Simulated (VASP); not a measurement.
Input for VASP

### POSCAR
```
CoAl
1
    2.9172000000     0.0000000000     0.0000000000
    0.0000000000     2.9172000000     0.0000000000
    0.0000000000     0.0000000000     2.9172000000
Al Co
1 1
Selective dynamics
Direct
  0.5411353353   0.5171397230   0.5000000000 F F F
  0.0000000000   0.0000000000   0.0000000000 F F F
```

### KPOINTS
```
Automatic mesh
0
Gamma
9 9 9
0 0 0
```

### INCAR
```
SYSTEM = CoAl
PREC = Accurate
ENCUT = 400
EDIFF = 1E-6
NELM = 100
ALGO = Normal
LREAL = .FALSE.
LASPH = .TRUE.
ISMEAR = 1
SIGMA = 0.1
GGA = PE
LMAXMIX = 4
LWAVE = .FALSE.
LCHARG = .FALSE.
ISIF = 2
IBRION = 2
NSW = 40
EDIFFG = -0.01
```

POTCAR, in this order: Al Co (PBE.64 set). Program: vasp_std.

Output

**standard output**
```
 POSCAR found type information on POSCAR AlCo
 POSCAR found :  2 types and       2 ions
 Reading from existing POTCAR
 Reading from existing POTCAR
 LDA part: xc-table for (Slater+PW92), standard interpolation
 POSCAR, INCAR and KPOINTS ok, starting setup
 WAVECAR not read
 entering main loop
       N       E                     dE             d eps       ncg     rms          rms(c)
DAV:   1     0.304722957554E+02    0.30472E+02   -0.45191E+03  4172   0.100E+03
DAV:   2    -0.124340028525E+02   -0.42906E+02   -0.40375E+02  4118   0.174E+02
DAV:   3    -0.134833742851E+02   -0.10494E+01   -0.10412E+01  4858   0.354E+01
DAV:   4    -0.135023061634E+02   -0.18932E-01   -0.18926E-01  4928   0.437E+00
DAV:   5    -0.135028694886E+02   -0.56333E-03   -0.56331E-03  4802   0.737E-01    0.121E+01
DAV:   6    -0.168610066697E+02   -0.33581E+01   -0.78310E+01  4688   0.128E+02    0.190E+01
DAV:   7    -0.118999016440E+02    0.49611E+01   -0.35047E+01  4528   0.819E+01    0.169E+00
DAV:   8    -0.119009017574E+02   -0.10001E-02   -0.24785E-01  4288   0.415E+00    0.116E+00
DAV:   9    -0.118877921791E+02    0.13110E-01   -0.41289E-02  4894   0.280E+00    0.320E-01
DAV:  10    -0.118874008203E+02    0.39136E-03   -0.81557E-04  4564   0.309E-01    0.131E-01
DAV:  11    -0.118873807748E+02    0.20045E-04   -0.92273E-05  5938   0.117E-01    0.255E-02
DAV:  12    -0.118873799990E+02    0.77588E-06   -0.90328E-06  4552   0.415E-02
   1 F= -.11887380E+02 E0= -.11887808E+02  d E =-.118874E+02
 curvature:   0.00 expect dE= 0.000E+00 dE for cont linesearch  0.000E+00
 trial: gam= 0.00000 g(F)=  0.000E+00 g(S)=  0.000E+00 ort = 0.000E+00 (trialstep = 0.100E+01)
 search vector abs. value=  0.100E-09
 reached required accuracy - stopping structural energy minimisation
```

File OUTCAR:
```
------------------------ aborting loop because EDIFF is reached ----------------------------------------
  FORCE on cell =-STRESS in cart. coord.  units (eV):
  Direction    XX          YY          ZZ          XY          YZ          ZX
  --------------------------------------------------------------------------------------
  Total       -1.5258330     -1.4748970     -1.4628902      0.1229017      0.0000000      0.0000000
  in kB      -98.4734068    -95.1861275    -94.4112401      7.9317671      0.0000000      0.0000000
  external PRESSURE =     -96.0235914 kB  Pullay stress =       0.0000000 kB
  volume of cell :       24.83
      direct lattice vectors                 reciprocal lattice vectors
     2.917200000  0.000000000  0.000000000     0.342794460  0.000000000  0.000000000
     0.000000000  2.917200000  0.000000000     0.000000000  0.342794460  0.000000000
     0.000000000  0.000000000  2.917200000     0.000000000  0.000000000  0.342794460
 POSITION                                       TOTAL-FORCE (eV/Angst)
 -----------------------------------------------------------------------------------
      1.57860      1.50860      1.45860        -0.679709     -0.294084      0.000000
      0.00000      0.00000      0.00000         0.679709      0.294084      0.000000
 -----------------------------------------------------------------------------------
    total drift:                                0.000145      0.000079      0.000000
  FREE ENERGIE OF THE ION-ELECTRON SYSTEM (eV)
  ---------------------------------------------------
  free  energy   TOTEN  =       -11.8873799990 eV

  energy  without entropy=      -11.8886648964  energy(sigma->0) =      -11.88780830

 reached required accuracy - stopping structural energy minimisation
```
(Selected blocks of OUTCAR.)

**Question.** The run ends quietly. Is anything wrong with it?

**Answer.** The cause: selective dynamics freezes every atom. The run ends without an error. Against the sound run, the energy per atom (σ→0) goes up by 0.024 eV/atom; the pressure rises by 1.29 GPa; the largest force goes up by 0.732 eV/Å. To mend it, correct POSCAR.
### POSCAR
```
CoAl
1
    2.9172000000     0.0000000000     0.0000000000
    0.0000000000     2.9172000000     0.0000000000
    0.0000000000     0.0000000000     2.9172000000
Al Co
1 1
Direct
  0.5411353353   0.5171397230   0.5000000000
  0.0000000000   0.0000000000   0.0000000000
```
The mended run (PBE GGA, plane waves, VASP's PBE PAW potentials (set 64)) converges, and its OSZICAR ends with
```
   5 F= -.11935128E+02 E0= -.11935539E+02  d E =-.765136E-05
```

The compound is CoAl in the CsCl type structure. The cell was not relaxed at this level, atoms are displaced from their ideal sites. The run is not spin-polarised, so no magnetic state was tried.
